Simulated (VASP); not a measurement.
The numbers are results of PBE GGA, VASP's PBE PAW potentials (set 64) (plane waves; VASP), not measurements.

The input files of a VASP run:

### KPOINTS
```
Automatic mesh
0
Gamma
7 7 4
0 0 0
```

### POSCAR
```
HfS2
1
    1.7627440000    -3.2072550000     0.0000000000
    1.7627440000     3.2072550000     0.0000000000
    0.0000000000     0.0000000000     5.9327360000
Hf S
1 2
Direct
  0.0000000000   0.0000000000   0.0000000000
  0.3333330000   0.6666670000   0.2500000000
  0.6773590000   0.3440250000   0.7500000000
```

### INCAR
```
ALGO = Normal
EDIFF = 1E-6
ENCUT = 400
GGA = PE
ISIF = 2
ISMEAR = 0
LASPH = .TRUE.
LCHARG = .FALSE.
LMAXMIX = 6
LREAL = .FALSE.
LWAVE = .FALSE.
NELM = 100
PREC = Accurate
SIGMA = 0.05
SYSTEM = HfS2
```

POTCAR, in this order: Hf_pv S (PBE.64 set). Program: vasp_std.

The resulting files:

**OUTCAR**
```
 ion  position               nearest neighbor table
   1  0.000  0.000  0.000-   3 2.51   2 2.54   2 2.54   3 2.57   2 2.60   3 2.60
   2  0.333  0.667  0.250-   1 2.54   1 2.54   1 2.60
   3  0.677  0.344  0.750-   1 2.51   1 2.57   1 2.60
  LATTYP: Found a base centered orthorhombic cell.
 ALAT       =     3.5254880000
 B/A-ratio  =     1.8194672624
 C/A-ratio  =     1.6828127056
 Subroutine PRICEL returns:
 Original cell was already a primitive cell.
 Subroutine GETGRP returns: Found  1 space group operations
The static configuration has the point symmetry C_1 .
The dynamic configuration has the point symmetry C_1 .
 Subroutine INISYM returns: Found  1 space group operations
 Subroutine IBZKPT returns following result:
 Found     99 irreducible k-points:

 Following reciprocal coordinates:
            Coordinates               Weight
  0.000000  0.000000  0.000000      1.000000
  0.142857  0.000000  0.000000      2.000000
  0.000000  0.142857  0.000000      2.000000
  0.285714  0.000000  0.000000      2.000000
  0.000000  0.285714  0.000000      2.000000
  0.428571  0.000000  0.000000      2.000000
  0.000000  0.428571  0.000000      2.000000
  0.142857  0.142857  0.000000      2.000000
  0.285714  0.142857  0.000000      2.000000
  0.142857  0.285714  0.000000      2.000000
  0.428571  0.142857  0.000000      2.000000
  0.142857  0.428571  0.000000      2.000000
 -0.428571  0.142857  0.000000      2.000000
  0.142857 -0.428571  0.000000      2.000000
 -0.285714  0.142857  0.000000      2.000000
  0.142857 -0.285714  0.000000      2.000000
 -0.142857  0.142857  0.000000      2.000000
  0.285714  0.285714  0.000000      2.000000
  0.428571  0.285714  0.000000      2.000000
  0.285714  0.428571  0.000000      2.000000
 -0.428571  0.285714  0.000000      2.000000
  0.285714 -0.428571  0.000000      2.000000
 -0.285714  0.285714  0.000000      2.000000
  0.428571  0.428571  0.000000      2.000000
 -0.428571  0.428571  0.000000      2.000000
  0.000000  0.000000  0.250000      2.000000
  0.142857  0.000000  0.250000      2.000000
 -0.142857 -0.000000  0.250000      2.000000
  0.000000  0.142857 -0.250000      2.000000
 -0.000000 -0.142857 -0.250000      2.000000
  0.285714  0.000000  0.250000      2.000000
 -0.285714  0.000000  0.250000      2.000000
  0.000000  0.285714 -0.250000      2.000000
  0.000000 -0.285714 -0.250000      2.000000
  0.428571  0.000000  0.250000      2.000000
 -0.428571 -0.000000  0.250000      2.000000
  0.000000  0.428571 -0.250000      2.000000
 -0.000000 -0.428571 -0.250000      2.000000
  0.142857  0.142857  0.250000      2.000000
 -0.142857 -0.142857  0.250000      2.000000
   k-points           NKPTS =     99   k-points in BZ     NKDIM =     99   number of bands    NBANDS=     15
   number of dos      NEDOS =    301   number of ions     NIONS =      3
   total plane-waves  NPLWV =  23040
   dimension x,y,z NGX =    24 NGY =   24 NGZ =   40
   dimension x,y,z NGXF=    48 NGYF=   48 NGZF=   80
   ions per type =               1   2
   PREC   = accura    normal or accurate (medium, high low for compatibility)
   ISTART =      0    job   : 0-new  1-cont  2-samecut
   ICHARG =      2    charge: 1-file 2-atom 10-const
   ISPIN  =      1    spin polarized calculation?
   LNONCOLLINEAR =      F non collinear calculations
   LSORBIT =      F    spin-orbit coupling
   INIWAV =      1    electr: 0-lowe 1-rand  2-diag
   ENCUT  =  400.0 eV  29.40 Ry    5.42 a.u.   5.97  5.97  9.67*2*pi/ulx,y,z
   NELM   =    100;   NELMIN=  2; NELMDL= -5     # of ELM steps
   EDIFF  = 0.1E-05   stopping-criterion for ELM
...
```

**OSZICAR**
```
       N       E                     dE             d eps       ncg     rms          rms(c)
DAV:   1     0.800598567676E+02    0.80060E+02   -0.97314E+03  3050   0.106E+03
DAV:   2    -0.199642522957E+02   -0.10002E+03   -0.98142E+02  3796   0.232E+02
DAV:   3    -0.246053058499E+02   -0.46411E+01   -0.46323E+01  4153   0.467E+01
DAV:   4    -0.246602954619E+02   -0.54990E-01   -0.54972E-01  3965   0.593E+00
DAV:   5    -0.246615832476E+02   -0.12878E-02   -0.12877E-02  4261   0.810E-01    0.484E+01
DAV:   6    -0.229423171868E+02    0.17193E+01   -0.59289E+00  3558   0.120E+01    0.367E+01
DAV:   7    -0.228846569408E+02    0.57660E-01   -0.16259E+00  4104   0.814E+00    0.375E+00
DAV:   8    -0.228441460960E+02    0.40511E-01   -0.19818E-01  3719   0.295E+00    0.171E+00
DAV:   9    -0.228398126948E+02    0.43334E-02   -0.32251E-02  4062   0.112E+00    0.701E-01
DAV:  10    -0.228399322522E+02   -0.11956E-03   -0.29600E-03  3992   0.335E-01    0.296E-01
DAV:  11    -0.228400377183E+02   -0.10547E-03   -0.49361E-04  4076   0.143E-01    0.422E-01
DAV:  12    -0.228399878641E+02    0.49854E-04   -0.20094E-04  3803   0.793E-02    0.477E-02
DAV:  13    -0.228399902668E+02   -0.24027E-05   -0.90820E-06  4006   0.229E-02    0.890E-03
DAV:  14    -0.228399904861E+02   -0.21926E-06   -0.78540E-07  3011   0.645E-03
   1 F= -.22839990E+02 E0= -.22839990E+02  d E =-.455840E-16
```

### OUTCAR
```
------------------------ aborting loop because EDIFF is reached ----------------------------------------
  FORCE on cell =-STRESS in cart. coord.  units (eV):
  Direction    XX          YY          ZZ          XY          YZ          ZX
  --------------------------------------------------------------------------------------
  Total        1.5550237     -1.1231763     -0.3308000      0.1312949      0.4242613      0.4005500
  in kB       37.1398245    -26.8256817     -7.9007507      3.1358174     10.1329583      9.5666428
  external PRESSURE =       0.8044640 kB  Pullay stress =       0.0000000 kB
  volume of cell :       67.08
      direct lattice vectors                 reciprocal lattice vectors
     1.762744000 -3.207255000  0.000000000     0.283648675 -0.155896553  0.000000000
     1.762744000  3.207255000  0.000000000     0.283648675  0.155896553  0.000000000
     0.000000000  0.000000000  5.932736000     0.000000000  0.000000000  0.168556295
  FREE ENERGIE OF THE ION-ELECTRON SYSTEM (eV)
  ---------------------------------------------------
  free  energy   TOTEN  =       -22.8399904861 eV

  energy  without entropy=      -22.8399904861  energy(sigma->0) =      -22.83999049
```
(Selected blocks of OUTCAR.)

**OUTCAR**
```
 val. band max:        3.3979318486   @ k =   0.0000   0.0000   0.0000

 cond. band min:       4.2468573466   @ k =  -0.4286   0.4286   0.5000


 Fermi energy:         3.6661703743

 k-point     1 :       0.0000    0.0000    0.0000
  band No.  band energies     occupation
      1     -27.4924      2.00000
      2     -27.3909      2.00000
      3     -27.3681      2.00000
      4      -9.7646      2.00000
      5      -8.1164      2.00000
      6      -1.5183      2.00000
      7       0.5372      2.00000
      8       0.8401      2.00000
      9       3.1237      2.00000
     10       3.2759      2.00000
     11       3.3979      2.00000
     12       5.0966      0.00000
     13       5.4935      0.00000
     14       5.7415      0.00000
     15       8.3111      0.00000

 k-point     2 :       0.1429    0.0000    0.0000
  band No.  band energies     occupation
      1     -27.4860      2.00000
      2     -27.4166      2.00000
      3     -27.3904      2.00000
      4      -9.5278      2.00000
      5      -8.1387      2.00000
      6      -1.2141      2.00000
      7       0.4456      2.00000
      8       0.7203      2.00000
      9       2.0577      2.00000
     10       2.6795      2.00000
     11       3.2374      2.00000
     12       5.2511      0.00000
     13       5.7552      0.00000
     14       6.1040      0.00000
     15       8.2052      0.00000

 k-point     3 :       0.0000    0.1429    0.0000
  band No.  band energies     occupation
      1     -27.4860      2.00000
      2     -27.4113      2.00000
      3     -27.3960      2.00000
      4      -9.5242      2.00000
      5      -8.1434      2.00000
      6      -1.2110      2.00000
      7       0.4356      2.00000
      8       0.7576      2.00000
      9       2.0240      2.00000
     10       2.6843      2.00000
     11       3.2413      2.00000
     12       5.2315      0.00000
     13       5.7997      0.00000
     14       6.0988      0.00000
     15       8.2227      0.00000
...
```

Unless said otherwise, spin-orbit coupling is left out, though it shifts the bands of the heavy elements here.

The compound is HfS2 in the 1T layered structure. The cell was not relaxed at this level, atoms are displaced from their ideal sites.
